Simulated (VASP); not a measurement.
# Si25O47 (a cell with a defect) in VASP: single point with PBEsol

Aim: the single point of Si25O47 (a cell with a defect) with PBEsol.

Everything below comes from runs of VASP 6.6.1. Logs are shortened: lines on timing, memory, paths and dates and some standing lists are left out, and cuts for length are marked.

## (1) The cell of the first run

The cell holds a defect, 72 atoms: a = 9.902 Å, b = 9.902 Å, c = 10.886 Å, α = 90.00°, β = 90.00°, γ = 120.00°.

## (2) Single point, PBEsol

File INCAR:

```
ALGO = Normal ; EDIFF = 1E-6
ENCUT = 520 ; GGA = PS
GGA_COMPAT = F ; ISIF = 2
ISMEAR = -1 ; ISYM = 0
LASPH = T ; LCHARG = F
LREAL = Auto ; LWAVE = F
NBANDS = 233 ; NELECT = 384.0
NELM = 120 ; PREC = Accurate
SIGMA = 0.05
```

File KPOINTS:

```
Automatic mesh
0
Gamma
  1 1 1
  0.25 0.25 0.25
```

File POSCAR:

```
Si25O47
1.0
    9.9016390000      0.0000000000      0.0000000000
   -4.9508190000      8.5750710000      0.0000000000
    0.0000000000      0.0000000000     10.8858800000
Si O
25 47
Direct
    0.2397860000      0.9959920000      0.1703700000
    0.2292820000      0.0123400000      0.6672100000
    0.2366880000      0.4983330000      0.1687860000
    0.2164070000      0.5060640000      0.6685110000
    0.7337960000      0.9976530000      0.1687900000
    0.7444020000      0.0077590000      0.6655440000
    0.7335330000      0.4865000000      0.1584150000
    0.7173310000      0.4878390000      0.6408870000
    0.0087900000      0.2261540000      0.3342850000
    0.0046830000      0.2384670000      0.8401900000
    0.9921400000      0.7279340000      0.3295680000
    0.9853710000      0.7237690000      0.8227080000
    0.5188910000      0.2309480000      0.3328750000
    0.5060100000      0.2377430000      0.8358090000
    0.4939170000      0.7453290000      0.3390460000
    0.4949740000      0.7329480000      0.8264180000
    0.2680260000      0.2599870000      0.0057970000
    0.2657790000      0.2750260000      0.5074350000
    0.2538650000      0.7579070000      0.9947410000
    0.2515100000      0.7705830000      0.5038150000
    0.7646940000      0.2600770000      0.0014130000
    0.7728930000      0.2607130000      0.4934910000
    0.7502170000      0.7501980000      0.9993260000
    0.7686860000      0.7754190000      0.5021120000
    0.5181420000      0.3899190000      0.4744720000
    0.2038020000      0.1253920000      0.1103220000
    0.1837210000      0.1384750000      0.6178280000
    0.2038080000      0.6243310000      0.0999410000
    0.1992620000      0.6516180000      0.6196780000
    0.7054180000      0.1312380000      0.1100120000
    0.7052200000      0.1337010000      0.6064280000
    0.6958900000      0.6178950000      0.1056470000
    0.7293790000      0.6626400000      0.6189250000
    0.3694750000      0.0650010000      0.2775390000
    0.3730780000      0.0838240000      0.7655490000
    0.3658520000      0.5841230000      0.2751820000
    0.3681370000      0.5750900000      0.7584590000
    0.8751700000      0.0681340000      0.2673640000
    0.8747850000      0.0811590000      0.7734060000
    0.8621970000      0.5657350000      0.2677080000
    0.8697630000      0.5707210000      0.7487750000
    0.4276680000      0.2819230000      0.9491210000
    0.4135110000      0.7978480000      0.4443860000
    0.4129930000      0.7902180000      0.9266890000
    0.9360860000      0.2771920000      0.4454940000
    0.9273270000      0.2774090000      0.9549900000
    0.9199050000      0.7940610000      0.4296130000
    0.9059000000      0.7763900000      0.9316350000
    0.1438170000      0.1967000000      0.3879550000
    0.1414820000      0.2110840000      0.8950120000
    0.1206230000      0.6971470000      0.3962000000
    0.1162610000      0.6978500000      0.8944530000
    0.6603100000      0.1929960000      0.3727030000
    0.6326780000      0.1957080000      0.8945040000
    0.6337260000      0.7320890000      0.4005320000
    0.6124780000      0.6928210000      0.8985760000
    0.0769600000      0.3636170000      0.2297720000
    0.0675490000      0.3865220000      0.7497810000
    0.0743160000      0.8581640000      0.2228770000
    0.0763850000      0.8765870000      0.7353650000
    0.5802590000      0.3283510000      0.1987300000
    0.5893500000      0.3880100000      0.7510100000
    0.5684000000      0.8744760000      0.2304080000
    0.5849820000      0.8695210000      0.7256860000
    0.3001860000      0.4227730000      0.0673000000
    0.2306790000      0.4147660000      0.5538300000
    0.2917810000      0.9207330000      0.0592400000
    0.2747050000      0.9340820000      0.5539540000
    0.8083450000      0.4330160000      0.0477810000
    0.8200640000      0.4281380000      0.5543690000
    0.7791170000      0.9116740000      0.0618650000
    0.8109210000      0.9444900000      0.5578380000
```

Potentials or basis: VASP PAW PBE potentials, release 64 (Si, O).

Started as:

```console
cat potpaw_PBE.64/Si/POTCAR potpaw_PBE.64/O/POTCAR > POTCAR
mpirun -np 1 vasp_std > vasp.out
```

OUTCAR:

```text
EDIFF = 1E-6
   ENCUT = 520
   GGA = PS
   ISIF = 2
   ISMEAR = -1
   ISYM = 0
   LASPH = T
   LREAL = Auto
   NELECT = 384.0
   NELM = 120
   PREC = Accurate

 ion  position               nearest neighbor table
   1  0.240  0.996  0.170-  34 1.61  59 1.62  26 1.63  67 1.63  17 3.06  11 3.09  19 3.09  13 3.12

   2  0.229  0.012  0.667-  60 1.62  27 1.62  35 1.63  68 1.63  18 3.00  20 3.08  14 3.12
   3  0.237  0.498  0.169-  57 1.62  36 1.62  28 1.62  65 1.63   9 3.09  17 3.09  15 3.11  19 3.13

   4  0.216  0.506  0.669-  66 1.59  58 1.62  29 1.62  37 1.63  20 3.05  10 3.06  16 3.07  18 3.11
[... 11 lines left out ...]
  10  0.005  0.238  0.840-  46 1.61  58 1.61  39 1.61  50 1.62  21 3.05   4 3.06  17 3.09   6 3.10

  11  0.992  0.728  0.330-  47 1.61  40 1.62  59 1.62  51 1.62  20 3.05   1 3.09   7 3.10  24 3.11

  12  0.985  0.724  0.823-  41 1.59  60 1.63  52 1.64  48 1.65  19 3.13  23 3.13
  13  0.519  0.231  0.333-  53 1.68  34 1.68  61 1.69  25 2.21  22 2.95   7 3.02   1 3.12
  14  0.506  0.238  0.836-  62 1.59  35 1.62  42 1.63  54 1.64  21 3.05  17 3.09   2 3.12   8 3.14

  15  0.494  0.745  0.339-  55 1.60  36 1.62  43 1.62  63 1.62   5 3.06  20 3.10   3 3.11  24 3.14

  16  0.495  0.733  0.826-  56 1.61  37 1.61  64 1.62  44 1.62   4 3.07  23 3.09  19 3.12   6 3.14
[... 12 lines left out ...]
  23  0.750  0.750  0.999-  48 1.61  56 1.62  32 1.62  71 1.63   7 3.07  16 3.09  12 3.13   5 3.14

  24  0.769  0.775  0.502-  33 1.61  55 1.62  47 1.62  72 1.63   6 3.01   8 3.03  11 3.11  15 3.14

  25  0.518  0.390  0.474-  18 2.20  13 2.21   8 2.49
  26  0.204  0.125  0.110-  17 1.62   1 1.63
  27  0.184  0.138  0.618-   2 1.62  18 1.68
  28  0.204  0.624  0.100-   3 1.62  19 1.63
  29  0.199  0.652  0.620-   4 1.62  20 1.62
  30  0.705  0.131  0.110-   5 1.62  21 1.62
  31  0.705  0.134  0.606-   6 1.61  22 1.64
[... 39 lines left out ...]
  71  0.779  0.912  0.062-  23 1.63   5 1.63
  72  0.811  0.944  0.558-   6 1.62  24 1.63

IMPORTANT INFORMATION: All symmetrisations will be switched off!
NOSYMM: (Re-)initialisation of all symmetry stuff for point group C_1.

----------------------------------------------------------------------------------------

                                     Primitive cell

  volume of cell :     924.2902

  direct lattice vectors                    reciprocal lattice vectors
     9.901639000  0.000000000  0.000000000     0.100993381  0.058308549  0.000000000
    -4.950819000  8.575071000  0.000000000     0.000000000  0.116617110  0.000000000
     0.000000000  0.000000000 10.885880000     0.000000000  0.000000000  0.091862119

  length of vectors
     9.901639000  9.901638825 10.885880000     0.116617108  0.116617110  0.091862119

[... 207 lines left out ...]
   ISIF   =      2    stress and relaxation
   ISYM   =      0    0-nonsym 1-usesym 2-fastsym
   POTIM  = 0.5000    time-step for ionic-motion
   TEBEG  =    0.0;   TEEND  =   0.0 temperature during run
   PSTRESS=    0.0 pullay stress
   NELECT =     384.0000    total number of electrons
   NUPDOWN=      -1.0000    fix difference up-down
   EMIN   =  10.00;   EMAX   =-10.00  energy-range for DOS
   EFERMI =   0.00;   METHOD = LEGACY
   ISMEAR =    -1;   SIGMA  =   0.05  broadening in eV -4-tet -1-fermi 0-gaus
   EFERMI_NEDOS =   21; number of points for ismear=-14 and -15
   IALGO  =     38    algorithm
   IMIX   =      4    mixing-type and parameters
     AMIX     =   0.40;   BMIX     =  1.00
     AMIX_MAG =   1.60;   BMIX_MAG =  1.00
  volume/ion in A,a.u.               =      12.84        86.63
  Fermi-wavevector in a.u.,A,eV,Ry     =   1.221563  2.308419 20.302826  1.492216
  Thomas-Fermi vector in A             =   2.356741
   LORBIT       =      0    0 simple, 1 ext, 2 COOP (PROOUT), +10 PAW based schemes
   GGA     = PS    functional components
   LHFCALC =     F    Hartree Fock is set to
   AEXX    =    0.0000 exact exchange contribution
   IVDW    =     0    specifies the selected vdW correction
   LEPSILON=     F    determine dielectric tensor
   LRPA    =     F    only Hartree local field effects (RPA)
 non-spin polarized calculation
  energy-cutoff  :      520.00
  volume of cell :      924.29
 maximum number of plane-waves:     24895
 NGX is ok and might be reduce to    80
   NGX = 37   NGY = 37   NGZ = 41

 number of electron     384.0000000 magnetization

 Free energy of the ion-electron system (eV)
  ---------------------------------------------------
  ext. energy  EPLUGINS =         0.00000000
  ---------------------------------------------------
  free energy    TOTEN  =      -574.06636013 eV

  energy without entropy =     -574.06636013  energy(sigma->0) =     -574.06636013

 E-fermi :   6.3967     XC(G=0):  -9.4748

 val. band max:        5.2554821140   @ k =   0.2500   0.2500   0.2500
 cond. band min:       7.5060022637   @ k =   0.5000   0.2500   0.2500
 fundamental gap:      2.2505201497
 Fermi energy:         6.3967343784

 k-point     1 :       0.2500    0.2500    0.2500
  band No.  band energies     occupation
      1     -18.2484      2.00000
      2     -18.1553      2.00000
      3     -18.0624      2.00000
      4     -18.0051      2.00000
      5     -17.8986      2.00000
      6     -17.8127      2.00000
[... 1231 lines left out ...]
    203       9.3701      0.00000
    204       9.6054      0.00000
 [bands above 204 left out]

------------------------ aborting loop because EDIFF is reached ----------------------------------------

  FORCE on cell =-STRESS in cart. coord.  units (eV):
  Direction    XX          YY          ZZ          XY          YZ          ZX
  --------------------------------------------------------------------------------------
  -------------------------------------------------------------------------------------
  Total       29.0085524     21.9160917     23.7389207     -1.4930736     -4.3346695     -5.9640572
  in kB       50.2838224     37.9896538     41.1493706     -2.5881142     -7.5137756    -10.3381784
  external PRESSURE =      43.1409489 kB  Pullay stress =       0.0000000 kB

 VOLUME and BASIS-vectors are now :
 -----------------------------------------------------------------------------
  energy-cutoff  :      520.00
  volume of cell :      924.29
      direct lattice vectors                 reciprocal lattice vectors
     9.901639000  0.000000000  0.000000000     0.100993381  0.058308549  0.000000000
    -4.950819000  8.575071000  0.000000000     0.000000000  0.116617110  0.000000000
     0.000000000  0.000000000 10.885880000     0.000000000  0.000000000  0.091862119

 POSITION                                       TOTAL-FORCE (eV/Angst)
 -----------------------------------------------------------------------------------
     -2.55670      8.54070      1.85463        -0.012723      0.000097     -0.002119
      2.20917      0.10582      7.26317        -0.006034     -0.006085      0.009706
     -0.12356      4.27324      1.83738        -0.016880     -0.006872     -0.000678
     -0.36265      4.33953      7.27733        -0.037580      0.001907      0.020632
      2.32658      8.55495      1.83743        -0.009381      0.002602     -0.001017
      7.33239      0.06653      7.24503        -0.009887     -0.006821      0.021199
[... 64 lines left out ...]
      3.20100      7.81767      0.67345        -0.005101      0.014343     -0.010574
      3.35345      8.09907      6.07256         0.003440      0.028378     -0.022924
 -----------------------------------------------------------------------------------
    total drift:                                0.000551      0.011381     -0.012083

  FREE ENERGIE OF THE ION-ELECTRON SYSTEM (eV)
  ---------------------------------------------------
  free  energy   TOTEN  =      -574.0663601256 eV

  energy  without entropy=     -574.0663601250  energy(sigma->0) =     -574.06636013
```

It took 79 min on 1 thread of AMD EPYC 7R43 (Zen 3), shared host; peak memory 1.5 GiB.

What came out:

```
Free energy   : -574.0664 eV
Largest force : 0.084 eV/Å
```

Forces in eV/Å, atoms in the order of the input:
```
Si  -0.013  0.000 -0.002
Si  -0.006 -0.006  0.010
Si  -0.017 -0.007 -0.001
Si  -0.038  0.002  0.021
Si  -0.009  0.003 -0.001
Si  -0.010 -0.007  0.021
Si  -0.012  0.011  0.010
Si  -0.034 -0.003  0.000
Si   0.003 -0.026 -0.026
Si   0.028 -0.023 -0.002
Si  -0.002 -0.019 -0.015
Si   0.016  0.005  0.013
Si  -0.069 -0.016  0.043
Si   0.002 -0.035  0.024
Si  -0.014 -0.014  0.007
Si   0.016 -0.002 -0.005
Si  -0.002  0.014  0.000
Si   0.077  0.021 -0.027
Si   0.008  0.005 -0.001
Si   0.005  0.000  0.007
Si   0.009  0.005  0.005
Si  -0.008  0.009  0.013
Si   0.003  0.010  0.007
Si   0.013  0.021 -0.024
Si   0.014  0.007  0.016
O   -0.026  0.006  0.005
O   -0.039  0.021  0.009
O   -0.010  0.011  0.003
O   -0.019  0.023  0.015
O   -0.017  0.009  0.002
O   -0.033  0.014 -0.002
O   -0.014  0.009  0.016
O   -0.014  0.002  0.064
O    0.030  0.005  0.038
O    0.013 -0.022  0.001
O    0.014 -0.005  0.012
O    0.004 -0.030  0.003
O    0.015 -0.010  0.012
O    0.005 -0.015  0.005
O    0.003 -0.009  0.003
O   -0.009 -0.061 -0.025
O    0.036 -0.002  0.004
O    0.019  0.006  0.006
O    0.007  0.007  0.004
O    0.010  0.018  0.034
O    0.011  0.000  0.019
O    0.003  0.004  0.017
O    0.027  0.011 -0.003
O    0.050 -0.016 -0.006
O    0.015 -0.006 -0.007
O    0.023 -0.014 -0.011
O   -0.005 -0.007 -0.010
O    0.032 -0.054 -0.041
O    0.009 -0.016 -0.018
O    0.034  0.009 -0.018
O    0.005 -0.012  0.002
O   -0.026 -0.010 -0.008
O   -0.024  0.016  0.002
O   -0.014 -0.009 -0.014
O   -0.012 -0.006  0.003
O   -0.039 -0.040 -0.015
O   -0.002  0.044 -0.039
O   -0.027 -0.006 -0.010
O   -0.012  0.008 -0.007
O   -0.001  0.014 -0.009
O    0.009 -0.021 -0.061
O   -0.002  0.019  0.001
O   -0.008  0.030 -0.005
O    0.006  0.041 -0.023
O    0.010  0.045 -0.009
O   -0.005  0.014 -0.011
O    0.003  0.028 -0.023
```

Caveat: the k points lie up to 0.73 Å⁻¹ apart; the cell carries a net charge on a neutralising background, which shifts energy and pressure; the cell is charged against a uniform background, so pressure and absolute levels hang on convention; the PAW data sets were made with another functional, which shifts forces and pressure a little.
